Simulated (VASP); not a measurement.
# BiSb (Imm2) in VASP: single point with PBE

Aim: the single point of BiSb with PBE.

Program: VASP 6.6.1. These are calculated values, not measurements. Logs are shortened: lines on timing, memory, paths and dates and some standing lists are left out, and cuts for length are marked.

## (1) The cell of the first run

Symmetry: Imm2, No. 44, orthorhombic system. Conventional cell: a = 4.522 Å, b = 6.396 Å, c = 4.522 Å, α = 90.00°, β = 90.00°, γ = 90.00°. Within 3.9 Å of Sb (site symmetry mm2) lie 6 Bi at 2.96 to 3.45 Å. Bi (site symmetry mm2) has 6 Sb at 2.96 to 3.45 Å within 3.9 Å.

## (2) Single point, PBE (atoms displaced along a vibrational mode)

Contents of INCAR:

```
SYSTEM = BiSb
  ALGO = Normal
  EDIFF = 1E-7
  ENCUT = 520
  GGA = PE
  ISIF = 2
  ISMEAR = 1
  LASPH = .TRUE.
  LCHARG = .TRUE.
  LELF = .TRUE.
  LREAL = .FALSE.
  LVHAR = .TRUE.
  LWAVE = .FALSE.
  NBANDS = 17
  NELM = 100
  PREC = Accurate
  SIGMA = 0.15
```

Contents of KPOINTS:

```
k-points
0
G
  12 12 12
  0 0 0
```

Contents of POSCAR:

```
BiSb
1.0
    0.0000000000      3.1978260458      3.1978260458
    3.1978260458      0.0000000000      3.1978260458
    3.1978260458      3.1978260458      0.0000000000
Sb Bi
1 1
Direct
    0.0486466398      0.0000000000      0.0000000000
    0.4716566010      0.5000000000      0.5000000000
```

Potentials or basis: VASP PAW PBE potentials, release 64 (Sb, Bi_d).

On the command line:

```
$ cat potpaw_PBE.64/Sb/POTCAR potpaw_PBE.64/Bi_d/POTCAR > POTCAR
$ mpirun -np 1 vasp_std > vasp.out
```

OUTCAR:

```text
SYSTEM = BiSb
   EDIFF = 1E-7
   ENCUT = 520
   GGA = PE
   ISIF = 2
   ISMEAR = 1
   LASPH = .TRUE.
   LREAL = .FALSE.
   NELM = 100
   PREC = Accurate

 ion  position               nearest neighbor table
   1  0.049  0.000  0.000-   2 2.96   2 2.96   2 3.22   2 3.22   2 3.45   2 3.45
   2  0.472  0.500  0.500-   1 2.96   1 2.96   1 3.22   1 3.22   1 3.45   1 3.45

  LATTYP: Found a face centered cubic cell.
 ALAT       =     6.3956520916

  Lattice vectors:

 A1 = (   0.0000000000,   3.1978260458,   3.1978260458)
 A2 = (   3.1978260458,   0.0000000000,   3.1978260458)
 A3 = (   3.1978260458,   3.1978260458,   0.0000000000)

Analysis of symmetry for initial positions (statically):
=====================================================================
 Subroutine PRICEL returns:
 Original cell was already a primitive cell.

 Routine SETGRP: Setting up the symmetry group for a
 face centered cubic supercell.

 Subroutine GETGRP returns: Found  4 space group operations
 (whereof  4 operations were pure point group operations)
 out of a pool of 48 trial point group operations.

The static configuration has the point symmetry C_2v.

Analysis of symmetry for dynamics (positions and initial velocities):
=====================================================================
 Subroutine PRICEL returns:
 Original cell was already a primitive cell.

 Routine SETGRP: Setting up the symmetry group for a
 face centered cubic supercell.

 Subroutine GETGRP returns: Found  4 space group operations
 (whereof  4 operations were pure point group operations)
 out of a pool of 48 trial point group operations.

The dynamic configuration has the point symmetry C_2v.

 Subroutine INISYM returns: Found  4 space group operations
 (whereof  4 operations are pure point group operations),
 and found     1 'primitive' translations

----------------------------------------------------------------------------------------

                                     Primitive cell

  volume of cell :      65.4025

  direct lattice vectors                    reciprocal lattice vectors
     0.000000000  3.197826046  3.197826046    -0.156356222  0.156356222  0.156356222
     3.197826046  0.000000000  3.197826046     0.156356222 -0.156356222  0.156356222
     3.197826046  3.197826046  0.000000000     0.156356222  0.156356222 -0.156356222

  length of vectors
     4.522408964  4.522408964  4.522408964     0.270816921  0.270816921  0.270816921

  position of ions in fractional coordinates (direct lattice)
     0.048646640  0.000000000  0.000000000
     0.471656601  0.500000000  0.500000000

  ion indices of the primitive-cell ions
   primitive index   ion index
                 1           1
                 2           2

----------------------------------------------------------------------------------------

 KPOINTS: k-points

Automatic generation of k-mesh.
 Grid dimensions read from file:
 generate k-points for:   12   12   12

 Generating k-lattice:

  Cartesian coordinates                     Fractional coordinates (reciprocal lattice)
    -0.013029685  0.013029685  0.013029685     0.083333333  0.000000000  0.000000000
     0.013029685 -0.013029685  0.013029685     0.000000000  0.083333333  0.000000000
     0.013029685  0.013029685 -0.013029685     0.000000000  0.000000000  0.083333333

  Length of vectors
     0.022568077  0.022568077  0.022568077

  Shift w.r.t. Gamma in fractional coordinates (k-lattice)
     0.000000000  0.000000000  0.000000000

 Subroutine IBZKPT returns following result:
 ===========================================

 Found    280 irreducible k-points:

 Following reciprocal coordinates:
            Coordinates               Weight
  0.000000  0.000000  0.000000      1.000000
  0.083333  0.000000  0.000000      4.000000
  0.000000  0.083333  0.000000      4.000000
  0.166667  0.000000  0.000000      4.000000
  0.000000  0.166667  0.000000      4.000000
  0.250000  0.000000  0.000000      4.000000
[... 16 lines left out ...]
  0.166667 -0.083333 -0.083333      4.000000
  0.333333  0.083333  0.000000      8.000000
 [... further k-points ...]
   k-points           NKPTS =    280   k-points in BZ     NKDIM =    280   number of bands    NBANDS=     17
   number of dos      NEDOS =    301   number of ions     NIONS =      2
   total plane-waves  NPLWV =  46656
   dimension x,y,z NGX =    36 NGY =   36 NGZ =   36
   dimension x,y,z NGXF=    72 NGYF=   72 NGZF=   72
   ions per type =               1   1
   NGX,Y,Z   is equivalent  to a cutoff of  13.23, 13.23, 13.23 a.u.
   NGXF,Y,Z  is equivalent  to a cutoff of  26.47, 26.47, 26.47 a.u.
 SYSTEM =  BiSb
   PREC   = accura    normal or accurate (medium, high low for compatibility)
   ISTART =      0    job   : 0-new  1-cont  2-samecut
   ICHARG =      2    charge: 1-file 2-atom 10-const
   ISPIN  =      1    spin polarized calculation?
   LNONCOLLINEAR =      F non collinear calculations
   LSORBIT =      F    spin-orbit coupling
   LASPH  =      T    aspherical Exc in radial PAW
   ENCUT  =  520.0 eV  38.22 Ry    6.18 a.u.   8.41  8.41  8.41*2*pi/ulx,y,z
   NELM   =    100;   NELMIN=  2; NELMDL= -5     # of ELM steps
   EDIFF  = 0.1E-06   stopping-criterion for ELM
   LREAL  =      F    real-space projection
   EDIFFG = 0.1E-05   stopping-criterion for IOM
   NSW    =      0    number of steps for IOM
   IBRION =     -1    ionic relax: 0-MD 1-quasi-New 2-CG
   NFREE  =      0    steps in history (QN), initial steepest desc. (CG)
   ISIF   =      2    stress and relaxation
   ISYM   =      2    0-nonsym 1-usesym 2-fastsym
   POTIM  = 0.5000    time-step for ionic-motion
   TEBEG  =    0.0;   TEEND  =   0.0 temperature during run
   PSTRESS=    0.0 pullay stress
   NELECT =      20.0000    total number of electrons
   NUPDOWN=      -1.0000    fix difference up-down
   EMIN   =  10.00;   EMAX   =-10.00  energy-range for DOS
   EFERMI =   0.00;   METHOD = LEGACY
   ISMEAR =     1;   SIGMA  =   0.15  broadening in eV -4-tet -1-fermi 0-gaus
   EFERMI_NEDOS =   21; number of points for ismear=-14 and -15
   IALGO  =     38    algorithm
   IMIX   =      4    mixing-type and parameters
     AMIX     =   0.40;   BMIX     =  1.00
     AMIX_MAG =   1.60;   BMIX_MAG =  1.00
  volume/ion in A,a.u.               =      32.70       220.68
  Fermi-wavevector in a.u.,A,eV,Ry     =   1.102944  2.084261 16.551279  1.216485
  Thomas-Fermi vector in A             =   2.239394
   LORBIT       =      0    0 simple, 1 ext, 2 COOP (PROOUT), +10 PAW based schemes
   GGA     = PE    functional components
   LHFCALC =     F    Hartree Fock is set to
   AEXX    =    0.0000 exact exchange contribution
   IVDW    =     0    specifies the selected vdW correction
   LEPSILON=     F    determine dielectric tensor
   LRPA    =     F    only Hartree local field effects (RPA)
 non-spin polarized calculation
 Methfessel and Paxton  Order N= 1 SIGMA  =   0.15
  energy-cutoff  :      520.00
  volume of cell :       65.40
 maximum number of plane-waves:      1807
 NGX is ok and might be reduce to    36
   NGX = 17   NGY = 17   NGZ = 17

 number of electron      20.0000004 magnetization

 Free energy of the ion-electron system (eV)
  ---------------------------------------------------
  ext. energy  EPLUGINS =         0.00000000
  ---------------------------------------------------
  free energy    TOTEN  =        -7.99502183 eV

  energy without entropy =       -7.99568528  energy(sigma->0) =       -7.99524298

 E-fermi :   6.7043     XC(G=0):  -9.5408

 val. band max:        6.6998312107   @ k =   0.0000   0.5000   0.0000
 cond. band min:       6.7923928175   @ k =   0.4167   0.0000   0.0000
 fundamental gap:      0.0925616067
 Fermi energy:         6.7042523733

 k-point     1 :       0.0000    0.0000    0.0000
  band No.  band energies     occupation
      1     -16.2459      2.00000
      2     -16.2457      2.00000
      3     -16.2364      2.00000
      4     -16.2335      2.00000
      5     -16.2296      2.00000
      6      -6.1925      2.00000
[... 9 lines left out ...]
     16      12.2705      0.00000
     17      13.2591      0.00000

 k-point     2 :       0.0833    0.0000    0.0000
  band No.  band energies     occupation
      1     -16.2463      2.00000
      2     -16.2459      2.00000
      3     -16.2360      2.00000
      4     -16.2332      2.00000
      5     -16.2291      2.00000
      6      -6.1300      2.00000
[... 9 lines left out ...]
     16      12.2604      0.00000
     17      13.8189      0.00000

 k-point     3 :       0.0000    0.0833    0.0000
  band No.  band energies     occupation
      1     -16.2463      2.00000
      2     -16.2457      2.00000
      3     -16.2362      2.00000
      4     -16.2330      2.00000
      5     -16.2293      2.00000
      6      -6.1261      2.00000
[... 9 lines left out ...]
     16      12.2411      0.00000
     17      13.8075      0.00000

 k-point     4 :       0.1667    0.0000    0.0000
  band No.  band energies     occupation
      1     -16.2474      2.00000
      2     -16.2466      2.00000
      3     -16.2347      2.00000
      4     -16.2326      2.00000
      5     -16.2278      2.00000
      6      -5.9454      2.00000
[... 9 lines left out ...]
     16      12.4660      0.00000
     17      14.9277      0.00000

 k-point     5 :       0.0000    0.1667    0.0000
  band No.  band energies     occupation
      1     -16.2474      2.00000
      2     -16.2460      2.00000
      3     -16.2355      2.00000
      4     -16.2317      2.00000
      5     -16.2287      2.00000
      6      -5.9288      2.00000
[... 9 lines left out ...]
     16      12.3998      0.00000
     17      14.9398      0.00000

 k-point     6 :       0.2500    0.0000    0.0000
  band No.  band energies     occupation
      1     -16.2490      2.00000
      2     -16.2479      2.00000
      3     -16.2328      2.00000
      4     -16.2319      2.00000
      5     -16.2259      2.00000
      6      -5.6504      2.00000
[... 9 lines left out ...]
     16      12.9850      0.00000
     17      16.3370      0.00000

 k-point     7 :       0.0000    0.2500    0.0000
  band No.  band energies     occupation
      1     -16.2491      2.00000
      2     -16.2466      2.00000
      3     -16.2346      2.00000
      4     -16.2298      2.00000
      5     -16.2275      2.00000
      6      -5.6083      2.00000
[... 9 lines left out ...]
     16      12.8930      0.00000
     17      16.3770      0.00000

 k-point     8 :       0.3333    0.0000    0.0000
  band No.  band energies     occupation
      1     -16.2505      2.00000
      2     -16.2491      2.00000
      3     -16.2313      2.00000
      4     -16.2308      2.00000
      5     -16.2238      2.00000
      6      -5.2739      2.00000
[... 9 lines left out ...]
     16      13.7634      0.00000
     17      17.3615      0.00000
[... 203 lines left out ...]
      1     -16.2482      2.00000
      2     -16.2453      2.00000
      3     -16.2344      2.00000
      4     -16.2318      2.00000
      5     -16.2295      2.00000
      6      -5.9638      2.00000
[... 9 lines left out ...]
     16      12.5040      0.00000
     17      14.3872      0.00000

 k-point    20 :       0.2500    0.0833    0.0000
  band No.  band energies     occupation
      1     -16.2495      2.00000
      2     -16.2466      2.00000
      3     -16.2345      2.00000
      4     -16.2315      2.00000
      5     -16.2255      2.00000
      6      -5.7056      2.00000
[... 9 lines left out ...]
     16      13.3029      0.00000
     17      15.5268      0.00000

 k-point    21 :       0.0000    0.2500    0.0833
  band No.  band energies     occupation
      1     -16.2491      2.00000
      2     -16.2462      2.00000
      3     -16.2336      2.00000
      4     -16.2295      2.00000
      5     -16.2293      2.00000
      6      -5.6855      2.00000
[... 9 lines left out ...]
     16      13.1458      0.00000
     17      15.4635      0.00000

 k-point    22 :       0.0833    0.0000    0.2500
  band No.  band energies     occupation
      1     -16.2498      2.00000
      2     -16.2453      2.00000
      3     -16.2355      2.00000
      4     -16.2303      2.00000
      5     -16.2269      2.00000
      6      -5.6709      2.00000
[... 9 lines left out ...]
     16      13.1818      0.00000
     17      15.6691      0.00000

 k-point    23 :       0.1667   -0.0833   -0.0833
  band No.  band energies     occupation
      1     -16.2499      2.00000
      2     -16.2461      2.00000
      3     -16.2325      2.00000
      4     -16.2311      2.00000
      5     -16.2280      2.00000
      6      -5.7053      2.00000
[... 9 lines left out ...]
     16      13.1545      0.00000
     17      15.6073      0.00000

 k-point    24 :       0.3333    0.0833    0.0000
  band No.  band energies     occupation
      1     -16.2508      2.00000
      2     -16.2480      2.00000
      3     -16.2331      2.00000
      4     -16.2303      2.00000
      5     -16.2236      2.00000
      6      -5.3552      2.00000
[... 9 lines left out ...]
     16      14.0890      0.00000
     17      16.7510      0.00000

 [... further k-points ...]

------------------------ aborting loop because EDIFF is reached ----------------------------------------

  FORCE on cell =-STRESS in cart. coord.  units (eV):
  Direction    XX          YY          ZZ          XY          YZ          ZX
  --------------------------------------------------------------------------------------
  -------------------------------------------------------------------------------------
  Total        0.0181180      1.1407357      1.1407357      0.0000000      0.3801746      0.0000000
  in kB        0.4438401     27.9448080     27.9448080      0.0000000      9.3132048      0.0000000
  external PRESSURE =      18.7778187 kB  Pullay stress =       0.0000000 kB

 VOLUME and BASIS-vectors are now :
 -----------------------------------------------------------------------------
  energy-cutoff  :      520.00
  volume of cell :       65.40
      direct lattice vectors                 reciprocal lattice vectors
     0.000000000  3.197826046  3.197826046    -0.156356222  0.156356222  0.156356222
     3.197826046  0.000000000  3.197826046     0.156356222 -0.156356222  0.156356222
     3.197826046  3.197826046  0.000000000     0.156356222  0.156356222 -0.156356222

 POSITION                                       TOTAL-FORCE (eV/Angst)
 -----------------------------------------------------------------------------------
      0.00000      0.15556      0.15556         0.000000     -0.217394     -0.217394
      3.19783      3.10719      3.10719        -0.000000      0.217394      0.217394
 -----------------------------------------------------------------------------------
    total drift:                               -0.000000      0.000488      0.000488

  FREE ENERGIE OF THE ION-ELECTRON SYSTEM (eV)
  ---------------------------------------------------
  free  energy   TOTEN  =        -7.9950218295 eV

  energy  without entropy=       -7.9956852815  energy(sigma->0) =       -7.99524298
```

Run time: 97 s. Hardware: 1 thread of Intel Xeon 6975P-C (Granite Rapids), shared host; peak memory 0.45 GiB.

What came out:

```
Free energy            : -7.9950 eV
Pressure               : 1.9 GPa
Largest force          : 0.307 eV/Å
Band gap on the k mesh : zero (bands 10 and 11 overlap by 0.32 eV)
```

Forces in eV/Å, atoms in the order of the input:
```
Sb   0.000 -0.217 -0.217
Bi   0.000  0.217  0.217
```

Caveat: the cell differs from its parent crystal (atoms displaced along a vibrational mode); spin-orbit coupling is left out, which moves the levels of the heavy elements.

The gap in the log of VASP goes by the Fermi energy; the results here count the filled bands.